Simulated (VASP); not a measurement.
OSZICAR of a VASP run on Bi (a7):

### OSZICAR
```
       N       E                     dE             d eps       ncg     rms          rms(c)
DAV:   1     0.297166091407E+03    0.29717E+03   -0.16652E+04  5559   0.203E+03
DAV:   2     0.167433298148E+02   -0.28042E+03   -0.27610E+03  5584   0.476E+02
DAV:   3    -0.602871218588E+01   -0.22772E+02   -0.22388E+02  6477   0.155E+02
DAV:   4    -0.680912056373E+01   -0.78041E+00   -0.77403E+00  6416   0.302E+01
DAV:   5    -0.684808685783E+01   -0.38966E-01   -0.38963E-01  7676   0.613E+00    0.121E+00
DAV:   6    -0.683510764998E+01    0.12979E-01   -0.17767E-02  7385   0.156E+00    0.699E-01
DAV:   7    -0.682878221889E+01    0.63254E-02   -0.96365E-03  7108   0.135E+00    0.109E-01
DAV:   8    -0.682890151324E+01   -0.11929E-03   -0.76781E-04  6564   0.345E-01    0.202E-02
DAV:   9    -0.682890263628E+01   -0.11230E-05   -0.35507E-05  7480   0.537E-02    0.572E-03
DAV:  10    -0.682889938416E+01    0.32521E-05   -0.48884E-06  5943   0.300E-02    0.206E-03
DAV:  11    -0.682889977401E+01   -0.38985E-06   -0.37649E-07  3491   0.599E-03
   1 F= -.48092403E-01 E0= -.48233899E-01  d E =-.480924E-01
       N       E                     dE             d eps       ncg     rms          rms(c)
DAV:   1    -0.796863115646E+01   -0.11397E+01   -0.24487E+01  6091   0.888E+01    0.472E+00
DAV:   2    -0.728484926558E+01    0.68378E+00   -0.12732E+00  6029   0.196E+01    0.199E+00
DAV:   3    -0.714590863061E+01    0.13894E+00   -0.63398E-01  7320   0.124E+01    0.237E-01
DAV:   4    -0.714621515215E+01   -0.30652E-03   -0.17083E-02  5827   0.147E+00    0.982E-02
DAV:   5    -0.714680498999E+01   -0.58984E-03   -0.52317E-03  7111   0.826E-01    0.879E-02
DAV:   6    -0.714659322988E+01    0.21176E-03   -0.56004E-04  7159   0.376E-01    0.109E-02
DAV:   7    -0.714659678175E+01   -0.35519E-05   -0.60607E-05  7122   0.572E-02    0.510E-03
DAV:   8    -0.714659691134E+01   -0.12959E-06   -0.16345E-06  4605   0.132E-02
   2 F= -.29021820E-01 E0= -.29346091E-01  d E =0.190706E-01
       N       E                     dE             d eps       ncg     rms          rms(c)
DAV:   1    -0.733741443237E+01   -0.19082E+00   -0.10778E+01  6082   0.538E+01    0.334E+00
DAV:   2    -0.699918997866E+01    0.33822E+00   -0.64871E-01  6045   0.139E+01    0.135E+00
DAV:   3    -0.693778777601E+01    0.61402E-01   -0.26734E-01  7332   0.832E+00    0.133E-01
DAV:   4    -0.693830368988E+01   -0.51591E-03   -0.67718E-03  5681   0.823E-01    0.674E-02
DAV:   5    -0.693882656202E+01   -0.52287E-03   -0.21202E-03  6256   0.431E-01    0.455E-02
DAV:   6    -0.693878522286E+01    0.41339E-04   -0.96483E-05  7157   0.117E-01    0.950E-03
DAV:   7    -0.693877717436E+01    0.80485E-05   -0.23896E-05  6623   0.570E-02    0.296E-03
DAV:   8    -0.693877735321E+01   -0.17885E-06   -0.72996E-07  3478   0.105E-02
   3 F= -.53237399E-01 E0= -.53427804E-01  d E =-.514500E-02
       N       E                     dE             d eps       ncg     rms          rms(c)
DAV:   1    -0.694091181140E+01   -0.21346E-02   -0.92796E-04  6100   0.520E-01    0.302E-02
DAV:   2    -0.694088496800E+01    0.26843E-04   -0.51483E-05  6061   0.126E-01    0.124E-02
DAV:   3    -0.694087926201E+01    0.57060E-05   -0.23542E-05  6404   0.779E-02    0.135E-03
DAV:   4    -0.694087875687E+01    0.50514E-06   -0.53850E-07  3191   0.843E-03
   4 F= -.53233227E-01 E0= -.53424736E-01  d E =-.514082E-02
```

Which electronic solver shows in the log?

It is blocked Davidson (ALGO = Normal, or the opening steps of other solvers). The INCAR had ALGO = Normal.

Can the final energy be trusted as converged?

The calculation finished and met its thresholds. It stopped with EDIFF = 1E-6, NELM = 100, NSW = 40 and EDIFFG = -0.02 after 4 ionic steps (PBE GGA, plane waves, VASP's PBE PAW potentials (set 64)).

The compound is Bi in the a7 structure. This run relaxes it under an external pressure of 20 GPa. Symmetry was kept, so distortions that lower it aren't found.
